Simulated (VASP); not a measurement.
Consider the following.

```
Li2Se
1.0
    0.00000     3.00000     3.00000
    3.00000     0.00000     3.00000
    3.00000     3.00000     0.00000
Li Se
2 1
Direct
  0.25000   0.25000   0.25000
  0.75000   0.75000   0.75000
  0.00000   0.00000   0.00000
```

These are PBE GGA, VASP's PBE PAW potentials (set 64) (plane waves; VASP) values and carry that method's errors. Numerical set-up: 520 eV cut-off, 6×6×6 Γ-centred mesh, Gaussian smearing of 0.010 eV, potentials Li_sv Se.

Give the electronic dielectric tensor ε∞ (DFPT, local fields included).

```
4.38  0.00  0.00
0.00  4.38  0.00
0.00  0.00  4.38
```

Give the Born effective charges.

```tsv
atom	Z*xx	Z*yy	Z*zz	mean
Li1	0.96	0.96	0.96	0.96
Li2	0.96	0.96	0.96	0.96
Se3	-1.93	-1.93	-1.93	-1.93
```

And the static tensor with the ions free?

```
8.20  0.00  0.00
0.00  8.20  0.00
0.00  0.00  8.20
```

Which frequencies do the optical Γ-point modes have (no LO-TO splitting)?

273 (×3), 349 (×3) cm⁻¹.

The compound is Li2Se in the antifluorite structure. The cell was not relaxed at this level.
